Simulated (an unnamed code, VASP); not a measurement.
## SnTeSe in two plane-wave programs

Aim: how closely do two programs agree when they are given the same cell, functional and k mesh? The cell is taken from a series of runs on this material, whose earlier steps may have relaxed, scaled, displaced or heated it; both programs get it as it stands.

Method: plane waves, with VASP 6.6.1 beside it; PBE, in the unnamed code.

## Step 1: The starting structure

The cell holds 3 atoms: 1 Sn, 1 Se and 1 Te. Its edges and angles: a = 3.993 Å, b = 3.903 Å, c = 30.000 Å, α = 90.0°, β = 90.0°, γ = 120.8°. Vacuum lies along c.

## Step 2: VASP: zone-centre phonons, PBE, pair 1

Second derivatives magnify differences that forces hide, and they need a tight electronic threshold.

Lines of VASP's logs that name or quote its potential files are left out.

The input, INCAR:

```
SYSTEM = SnTeSe
PREC = Accurate
ENCUT = 500
EDIFF = 1E-08
NELM = 120
ISMEAR = 1
SIGMA = 0.2
LREAL = .FALSE.
ALGO = Normal
GGA = PE
NBANDS = 19
LORBIT = 11
LWAVE = .FALSE.
LCHARG = .FALSE.
ISIF = 2
IBRION = 8
LASPH = .TRUE.
GGA_COMPAT = .FALSE.
NELMDL = -8
KPAR = 2
```

The input, POSCAR:

```
SnTeSe
1.0
    3.9926122787      0.0000000000      0.0000000000
   -1.9963061393      3.3539725510      0.0000000000
    0.0000000000      0.0000000000     30.0000000000
Sn Se Te
1 1 1
Direct
    0.0013890653      0.0027781307      0.3355325958
    0.3358732252      0.6717464504      0.3880313633
    0.6627377094      0.3254754190      0.2731027075
```

The input, KPOINTS:

```
Automatic mesh
0
Gamma
12 12 1
0 0 0
```

The projector-augmented-wave data sets are Sn_d, Se and Te (PBE family, release 64).

On the command line:

```sh
mpirun -np 2 vasp_std
```

Numbers of over 12 decimals in the logs are rounded to 6 here.

What it wrote:

```text
[banner, memory and clock lines left out]
running    2 mpi-ranks, on    1 nodes
 distrk:  each k-point on    1 cores,    2 groups
 distr:  one band on    1 cores,    1 groups

 POSCAR found type information on POSCAR SnSeTe
 POSCAR found :  3 types and       3 ions
 LDA part: xc-table for (Slater+PW92), standard interpolation
 POSCAR, INCAR and KPOINTS ok, starting setup
 FFT: planning ... GRIDC
 FFT: planning ... GRID_SOFT
 FFT: planning ... GRID
 WAVECAR not read
 entering main loop
       N       E                     dE             d eps       ncg     rms          rms(c)
DAV:   1     0.166455322975E+03    0.16646E+03   -0.10018E+04  1978   0.974E+02
DAV:   2     0.668252099615E+01   -0.15977E+03   -0.15642E+03  2209   0.210E+02
DAV:   3    -0.106744473292E+02   -0.17357E+02   -0.17280E+02  2115   0.814E+01
DAV:   4    -0.111645733885E+02   -0.49013E+00   -0.48917E+00  2286   0.163E+01
DAV:   5    -0.111763296874E+02   -0.11756E-01   -0.11756E-01  2420   0.235E+00
DAV:   6    -0.111764546802E+02   -0.12499E-03   -0.12499E-03  2326   0.219E-01
DAV:   7    -0.111764598359E+02   -0.51557E-05   -0.51556E-05  2523   0.400E-02
DAV:   8    -0.111764599175E+02   -0.81573E-07   -0.81545E-07  2339   0.499E-03    0.594E+00
DAV:   9    -0.110102241191E+02    0.16624E+00   -0.54127E-01  2170   0.601E+00    0.358E+00
DAV:  10    -0.110043544771E+02    0.58696E-02   -0.29298E-01  1895   0.327E+00    0.817E-01
DAV:  11    -0.109974018884E+02    0.69526E-02   -0.69512E-02  1999   0.144E+00    0.294E-01
DAV:  12    -0.109965554177E+02    0.84647E-03   -0.46209E-03  2010   0.560E-01    0.211E-01
DAV:  13    -0.109964872295E+02    0.68188E-04   -0.14580E-03  2055   0.185E-01    0.874E-02
DAV:  14    -0.109964550949E+02    0.32135E-04   -0.53640E-04  2064   0.113E-01    0.328E-02
[...]
DAV:  24    -0.109967130589E+02   -0.29290E-05   -0.88452E-08  1705   0.968E-04    0.240E-04
DAV:  25    -0.109967139848E+02   -0.92586E-06   -0.81187E-09  1734   0.346E-04    0.214E-04
DAV:  26    -0.109967146870E+02   -0.70224E-06   -0.66343E-09  1524   0.290E-04    0.107E-04
DAV:  27    -0.109967150082E+02   -0.32114E-06   -0.16018E-09  1785   0.231E-04    0.670E-05
DAV:  28    -0.109967151118E+02   -0.10369E-06    0.48212E-10  1686   0.864E-05    0.283E-05
DAV:  29    -0.109967151512E+02   -0.39314E-07    0.10533E-09  1742   0.459E-05    0.135E-05
DAV:  30    -0.109967151718E+02   -0.20598E-07    0.10919E-09  1658   0.352E-05    0.893E-06
DAV:  31    -0.109967151762E+02   -0.44342E-08    0.12002E-09  1464   0.209E-05
   1 F= -.10996715E+02 E0= -.10996547E+02  d E =-.504682E-03
 Linear response reoptimize wavefunctions to high precision
DAV:   1    -0.109967151791E+02   -0.28967E-08    0.12052E-09  1692   0.134E-05
DAV:   2    -0.109967151791E+02    0.90949E-11    0.12114E-09  1281   0.547E-06
DAV:   3    -0.109967151791E+02   -0.54570E-10    0.12085E-09  1126   0.317E-06
 Linear response DOF=           9
 Linear response progress:
  Degree of freedom:   1/  9
       N       E                     dE             d eps       ncg     rms          rms(c)
RMM:   1    -0.209557298311E+00   -0.20956E+00    0.64721E-01  3327   0.127E+01
RMM:   2    -0.215060821857E+00   -0.55035E-02   -0.14179E-02  5100   0.878E-01    0.757E-02
RMM:   3    -0.214981564187E+00    0.79258E-04   -0.12031E-03  5595   0.239E-01    0.399E-02
RMM:   4    -0.214767778119E+00    0.21379E-03   -0.12446E-04  5685   0.760E-02    0.192E-02
RMM:   5    -0.214654979717E+00    0.11280E-03   -0.30227E-05  5567   0.317E-02    0.477E-03
RMM:   6    -0.214655992253E+00   -0.10125E-05   -0.94926E-06  6296   0.119E-02    0.254E-03
RMM:   7    -0.214663690702E+00   -0.76984E-05   -0.52890E-06  6025   0.466E-03    0.215E-04
RMM:   8    -0.214663162544E+00    0.52816E-06   -0.23916E-06  6331   0.195E-03    0.194E-04
RMM:   9    -0.214664175569E+00   -0.10130E-05   -0.14284E-06  6147   0.873E-04    0.336E-05
RMM:  10    -0.214664100536E+00    0.75033E-07   -0.93175E-07  6510   0.407E-04    0.152E-05
RMM:  11    -0.214664030958E+00    0.69578E-07   -0.71693E-07  6369   0.205E-04    0.126E-05
RMM:  12    -0.214664014334E+00    0.16624E-07   -0.54130E-07  6403   0.107E-04    0.550E-06
[...]
RMM:   7    -0.238792340734E+00   -0.48527E-04   -0.17932E-06  3424   0.897E-03    0.166E-03
RMM:   8    -0.238789988338E+00    0.23524E-05   -0.36548E-07  3435   0.389E-03    0.107E-03
RMM:   9    -0.238792467585E+00   -0.24792E-05   -0.84146E-08  3471   0.170E-03    0.466E-04
RMM:  10    -0.238795237056E+00   -0.27695E-05    0.14225E-07  3473   0.865E-04    0.111E-04
RMM:  11    -0.238796708888E+00   -0.14718E-05    0.88740E-08  3497   0.519E-04    0.620E-05
RMM:  12    -0.238797326103E+00   -0.61721E-06   -0.23184E-08  3416   0.353E-04    0.108E-04
RMM:  13    -0.238796375753E+00    0.95035E-06   -0.71006E-08  3353   0.299E-04    0.273E-05
RMM:  14    -0.238796442631E+00   -0.66878E-07   -0.37257E-08  3650   0.109E-04    0.158E-05
RMM:  15    -0.238796588889E+00   -0.14626E-06    0.38157E-08  3503   0.674E-05    0.137E-05
RMM:  16    -0.238796515927E+00    0.72962E-07    0.79984E-09  3507   0.397E-05    0.753E-06
RMM:  17    -0.238796582851E+00   -0.66924E-07    0.22595E-08  3333   0.350E-05    0.399E-06
RMM:  18    -0.238796583177E+00   -0.32639E-09   -0.10342E-09  3602   0.153E-05    0.342E-06
 first order change of Fermi-energy   0.11170E+01
[...]
RMM:   9    -0.793726467832E-01   -0.37159E-06    0.14170E-09  3309   0.203E-04    0.342E-05
RMM:  10    -0.793725343709E-01    0.11241E-06    0.18304E-08  3435   0.807E-05    0.111E-05
RMM:  11    -0.793725284045E-01    0.59664E-08   -0.56429E-08  3589   0.296E-05    0.711E-06
 first order change of Fermi-energy   0.81987E-01
 force on displaced ion       2 direction 2 :  -0.000  -2.682  -0.247
 Linear response progress:
  Degree of freedom:   6/  9
       N       E                     dE             d eps       ncg     rms          rms(c)
RMM:   1    -0.113037149570E+00   -0.11304E+00    0.83463E-02  3676   0.145E+00
RMM:   2    -0.111435801262E+00    0.16013E-02   -0.26847E-03  2976   0.252E-01    0.839E-02
RMM:   3    -0.111207560634E+00    0.22824E-03   -0.25725E-04  3183   0.843E-02    0.441E-02
RMM:   4    -0.111163327226E+00    0.44233E-04   -0.61875E-05  2946   0.405E-02    0.269E-02
RMM:   5    -0.111139230850E+00    0.24096E-04   -0.32250E-05  3180   0.312E-02    0.889E-03
RMM:   6    -0.111134282853E+00    0.49480E-05   -0.24811E-06  3304   0.100E-02    0.371E-03
RMM:   7    -0.111133553616E+00    0.72924E-06   -0.52647E-07  3258   0.374E-03    0.856E-04
RMM:   8    -0.111135916007E+00   -0.23624E-05   -0.72147E-08  3107   0.159E-03    0.369E-04
RMM:   9    -0.111137965292E+00   -0.20493E-05   -0.62105E-08  3242   0.840E-04    0.189E-04
RMM:  10    -0.111138952873E+00   -0.98758E-06   -0.44654E-08  3309   0.482E-04    0.970E-05
RMM:  11    -0.111140943006E+00   -0.19901E-05   -0.14772E-07  3156   0.550E-04    0.721E-05
RMM:  12    -0.111141504859E+00   -0.56185E-06   -0.89410E-08  3297   0.274E-04    0.322E-05
RMM:  13    -0.111141625183E+00   -0.12032E-06   -0.34057E-07  3499   0.141E-04    0.248E-05
RMM:  14    -0.111141602347E+00    0.22836E-07   -0.12447E-07  3447   0.793E-05    0.108E-05
RMM:  15    -0.111141618897E+00   -0.16550E-07   -0.12798E-07  3293   0.592E-05    0.674E-06
RMM:  16    -0.111141620674E+00   -0.17774E-08   -0.41317E-08  3237   0.431E-05    0.450E-06
 first order change of Fermi-energy  -0.33906E+00
 force on displaced ion       2 direction 3 :  -0.000  -0.250  -7.768
 Linear response progress:
  Degree of freedom:   7/  9
       N       E                     dE             d eps       ncg     rms          rms(c)
RMM:   1    -0.433025685035E-01   -0.43303E-01    0.30045E-02  6329   0.888E-01
RMM:   2    -0.430152327414E-01    0.28734E-03   -0.20259E-03  4967   0.238E-01    0.573E-02
RMM:   3    -0.431282064810E-01   -0.11297E-03   -0.13949E-04  5494   0.692E-02    0.400E-02
RMM:   4    -0.432326603509E-01   -0.10445E-03   -0.16570E-05  5614   0.264E-02    0.139E-02
RMM:   5    -0.432867491727E-01   -0.54089E-04   -0.20786E-06  5648   0.102E-02    0.268E-03
RMM:   6    -0.432884229243E-01   -0.16738E-05   -0.16532E-07  5640   0.353E-03    0.409E-04
RMM:   7    -0.432888598461E-01   -0.43692E-06    0.27819E-07  5924   0.974E-04    0.222E-04
RMM:   8    -0.432894745481E-01   -0.61470E-06    0.13065E-07  5755   0.352E-04    0.401E-05
RMM:   9    -0.432895764660E-01   -0.10192E-06    0.22186E-07  6293   0.116E-04    0.180E-05
RMM:  10    -0.432895643724E-01    0.12094E-07    0.44824E-08  5856   0.361E-05    0.974E-06
RMM:  11    -0.432895597419E-01    0.46305E-08   -0.11297E-08  5555   0.204E-05    0.307E-06
 first order change of Fermi-energy   0.17479E-04
 force on displaced ion       3 direction 1 :  -1.991   0.003   0.001
 Linear response progress:
  Degree of freedom:   8/  9
       N       E                     dE             d eps       ncg     rms          rms(c)
RMM:   1    -0.427351446441E-01   -0.42735E-01    0.27495E-02  3676   0.873E-01
RMM:   2    -0.423957827391E-01    0.33936E-03   -0.19143E-03  2898   0.232E-01    0.553E-02
RMM:   3    -0.425065647709E-01   -0.11078E-03   -0.12868E-04  3195   0.677E-02    0.374E-02
RMM:   4    -0.426147907143E-01   -0.10823E-03   -0.17183E-05  3253   0.270E-02    0.118E-02
RMM:   5    -0.426607810973E-01   -0.45990E-04   -0.20058E-06  3350   0.966E-03    0.282E-03
RMM:   6    -0.426608371638E-01   -0.56067E-07   -0.15282E-07  3284   0.300E-03    0.109E-03
RMM:   7    -0.426615952555E-01   -0.75809E-06   -0.62692E-08  3285   0.134E-03    0.274E-04
RMM:   8    -0.426621140541E-01   -0.51880E-06   -0.19340E-08  3198   0.424E-04    0.108E-04
RMM:   9    -0.426624738525E-01   -0.35980E-06    0.17146E-08  3431   0.193E-04    0.236E-05
RMM:  10    -0.426624568560E-01    0.16996E-07    0.11143E-07  3489   0.651E-05    0.103E-05
RMM:  11    -0.426624688820E-01   -0.12026E-07    0.38398E-09  3401   0.266E-05    0.382E-06
RMM:  12    -0.426624843477E-01   -0.15466E-07   -0.10635E-08  3537   0.115E-05    0.216E-06
RMM:  13    -0.426624920798E-01   -0.77322E-08    0.40208E-09  3164   0.884E-06    0.156E-06
 first order change of Fermi-energy  -0.11022E+00
 force on displaced ion       3 direction 2 :  -0.000  -1.679  -0.100
 Linear response progress:
  Degree of freedom:   9/  9
       N       E                     dE             d eps       ncg     rms          rms(c)
RMM:   1    -0.767701404067E-01   -0.76770E-01    0.46340E-02  3701   0.101E+00
RMM:   2    -0.761112483954E-01    0.65889E-03   -0.21858E-03  3104   0.226E-01    0.904E-02
RMM:   3    -0.759893723830E-01    0.12188E-03   -0.19269E-04  3045   0.747E-02    0.618E-02
RMM:   4    -0.760662721395E-01   -0.76900E-04   -0.50005E-05  2970   0.359E-02    0.328E-02
RMM:   5    -0.760483079930E-01    0.17964E-04   -0.11276E-05  3179   0.195E-02    0.114E-02
RMM:   6    -0.760472314897E-01    0.10765E-05   -0.10743E-06  3047   0.671E-03    0.745E-03
RMM:   7    -0.760445486917E-01    0.26828E-05   -0.42701E-07  3202   0.397E-03    0.166E-03
RMM:   8    -0.760458040342E-01   -0.12553E-05   -0.30461E-08  3365   0.117E-03    0.407E-04
RMM:   9    -0.760478424699E-01   -0.20384E-05   -0.31864E-08  3202   0.679E-04    0.231E-04
RMM:  10    -0.760487261173E-01   -0.88365E-06   -0.29492E-08  3383   0.301E-04    0.118E-04
RMM:  11    -0.760497738154E-01   -0.10477E-05   -0.43717E-08  3064   0.424E-04    0.854E-05
RMM:  12    -0.760498478711E-01   -0.74056E-07   -0.28312E-07  3557   0.149E-04    0.335E-05
RMM:  13    -0.760502117486E-01   -0.36388E-06   -0.16731E-08  3071   0.156E-04    0.203E-05
RMM:  14    -0.760502136490E-01   -0.19005E-08    0.16428E-07  3195   0.711E-05    0.173E-05
RMM:  15    -0.760502165117E-01   -0.28627E-08   -0.88631E-08  3350   0.625E-05    0.112E-05
 first order change of Fermi-energy  -0.77854E+00
 force on displaced ion       3 direction 3 :  -0.000  -0.099  -5.145
 Linear response finished
```

From OUTCAR (step 2):

```text
ion  position               nearest neighbor table
   1  0.001  0.003  0.336-   2 2.74   2 2.77   2 2.77   3 2.94   3 2.94   3 2.94
   2  0.336  0.672  0.388-   1 2.74   1 2.77   1 2.77
   3  0.663  0.325  0.273-   1 2.94   1 2.94   1 2.94

  LATTYP: Found a base centered orthorhombic cell.
 ALAT       =     3.9926122787
 B/A-ratio  =     1.6800892833
 C/A-ratio  =     7.5138776084

 Subroutine GETGRP returns: Found  2 space group operations
 (whereof  2 operations were pure point group operations)

The static configuration has the point symmetry C_1h.

 Found     43 irreducible k-points:

   k-points           NKPTS =     43   k-points in BZ     NKDIM =     43   number of bands    NBANDS=     19

   dimension x,y,z NGX =    30 NGY =   28 NGZ =  224
   dimension x,y,z NGXF=    60 NGYF=   56 NGZF=  448

   ENCUT  =  500.0 eV  36.75 Ry    6.06 a.u.   7.28  7.12 54.70*2*pi/ulx,y,z

   NELECT =      26.0000    total number of electrons

 k-points in reciprocal lattice and weights: Automatic mesh
   0.00000000  0.00000000  0.00000000       0.007
   0.08333333  0.00000000  0.00000000       0.028
   0.16666667  0.00000000  0.00000000       0.028
   0.25000000  0.00000000  0.00000000       0.028
   0.33333333  0.00000000  0.00000000       0.028
   0.41666667 -0.00000000  0.00000000       0.028
   0.50000000  0.00000000  0.00000000       0.014
   0.00000000  0.08333333  0.00000000       0.014
   0.08333333  0.08333333  0.00000000       0.028
[...]
0.16666667  0.41666667  0.00000000       0.014
   0.00000000  0.50000000  0.00000000       0.007

 average (electrostatic) potential at core
       1-110.1431       2 -61.0132       3 -96.9008

  Total        0.5735103      1.0018402      0.0324497      0.0000000      0.0010230      0.0000000
  in kB        2.2872514      3.9954999      0.1294146      0.0000000      0.0040800      0.0000000
  external PRESSURE =       2.1373886 kB  Pullay stress =       0.0000000 kB

  energy-cutoff  :      500.00
  volume of cell :      401.73
      direct lattice vectors                 reciprocal lattice vectors
     3.992612279  0.000000000  0.000000000     0.250462587  0.149076951  0.000000000
    -1.996306139  3.353972551  0.000000000     0.000000000  0.298153901  0.000000000
     0.000000000  0.000000000 30.000000000     0.000000000  0.000000000  0.033333333

 POSITION                                       TOTAL-FORCE (eV/Angst)
 -----------------------------------------------------------------------------------
     -0.00000      0.00932     10.06598        -0.000000     -0.000868     -0.008283
      0.00000      2.25302     11.64094         0.000000      0.000576      0.017369
      1.99631      1.09164      8.19308         0.000000      0.000292     -0.009086
 -----------------------------------------------------------------------------------
    total drift:                                0.000032     -0.000453     -0.001232

 Eigenvectors and eigenvalues of the dynamical matrix
 ----------------------------------------------------

   1 f  =    6.378639 THz    40.078168 2PiTHz  212.768479 cm-1    26.379917 meV
             X         Y         Z           dx          dy          dz
     -0.000000  0.009318 10.065978    -0.000000   -0.036079   -0.701697
      0.000000  2.253019 11.640941     0.000000    0.039035    0.698771
      1.996306  1.091636  8.193081     0.000000    0.004530    0.128434

   2 f  =    3.941238 THz    24.763528 2PiTHz  131.465547 cm-1    16.299643 meV
             X         Y         Z           dx          dy          dz
     -0.000000  0.009318 10.065978     0.000000    0.069289    0.369883
      0.000000  2.253019 11.640941    -0.000000   -0.046042    0.518534
      1.996306  1.091636  8.193081    -0.000000   -0.031204   -0.765777

   3 f  =    3.763279 THz    23.645379 2PiTHz  125.529476 cm-1    15.563664 meV
             X         Y         Z           dx          dy          dz
     -0.000000  0.009318 10.065978     0.000000    0.700471   -0.069703
      0.000000  2.253019 11.640941    -0.000000   -0.695019   -0.007357
      1.996306  1.091636  8.193081    -0.000000   -0.127411    0.071710

   4 f  =    3.553015 THz    22.324254 2PiTHz  118.515835 cm-1    14.694084 meV
             X         Y         Z           dx          dy          dz
     -0.000000  0.009318 10.065978     0.720610   -0.000000    0.000000
      0.000000  2.253019 11.640941    -0.673487    0.000000   -0.000000
      1.996306  1.091636  8.193081    -0.164734    0.000000   -0.000000

   5 f  =    2.446260 THz    15.370306 2PiTHz   81.598458 cm-1    10.116915 meV
             X         Y         Z           dx          dy          dz
     -0.000000  0.009318 10.065978    -0.341072   -0.000000    0.000000
      0.000000  2.253019 11.640941    -0.551194   -0.000000    0.000000
      1.996306  1.091636  8.193081     0.761482    0.000000   -0.000000

   6 f  =    2.245735 THz    14.110372 2PiTHz   74.909670 cm-1     9.287611 meV
             X         Y         Z           dx          dy          dz
     -0.000000  0.009318 10.065978    -0.000000    0.373756   -0.007506
      0.000000  2.253019 11.640941    -0.000000    0.520294   -0.015898
      1.996306  1.091636  8.193081     0.000000   -0.767408    0.019416

   7 f/i=    0.002036 THz     0.012793 2PiTHz    0.067916 cm-1     0.008420 meV
             X         Y         Z           dx          dy          dz
     -0.000000  0.009318 10.065978     0.603648    0.000000    0.000000
      0.000000  2.253019 11.640941     0.492545    0.000000    0.000000
      1.996306  1.091636  8.193081     0.626903    0.000000    0.000000

   8 f/i=    0.005349 THz     0.033610 2PiTHz    0.178432 cm-1     0.022123 meV
             X         Y         Z           dx          dy          dz
     -0.000000  0.009318 10.065978     0.000000   -0.602244    0.028047
      0.000000  2.253019 11.640941     0.000000   -0.492023    0.023133
      1.996306  1.091636  8.193081     0.000000   -0.626900    0.029847

   9 f/i=    0.006670 THz     0.041911 2PiTHz    0.222499 cm-1     0.027586 meV
             X         Y         Z           dx          dy          dz
     -0.000000  0.009318 10.065978     0.000000   -0.029088   -0.604240
      0.000000  2.253019 11.640941     0.000000   -0.022641   -0.491935
      1.996306  1.091636  8.193081     0.000000   -0.029230   -0.625044

 ELASTIC MODULI CONTR FROM IONIC RELAXATION (kBar)
 Direction    XX          YY          ZZ          XY          YZ          ZX
 --------------------------------------------------------------------------------
 XX         -48.2943    -26.3849    -77.5552     -0.0000     11.2443      0.0000
 YY         -26.3849    -49.9441    -77.2647     -0.0000    -16.0984     -0.0000
 ZZ         -77.5552    -77.2647   -171.1790     -0.0000     -3.4300     -0.0000
 XY          -0.0000     -0.0000     -0.0000     -3.7819     -0.0000      5.5594
 YZ          11.2443    -16.0984     -3.4300     -0.0000    -23.0623     -0.0000
 ZX           0.0000     -0.0000     -0.0000      5.5594     -0.0000    -73.5318
 --------------------------------------------------------------------------------
```

(Part 1 of 2 ends here.)

[Lines on the potential files, build, host, timing and source positions are cut from VASP's logs without a mark.]

[Logs are printed without paths, hosts, clocks, repeated set-up lines and the standing remarks that a program may print on its own settings, such as how far it seeks lower states.]

[Hosts, paths, dates, database ids (printed as entryN), source tags and the programs' standing remarks are cut or masked in the printed files.]

[VASP runs that did not converge can be left out without a line of their own.]
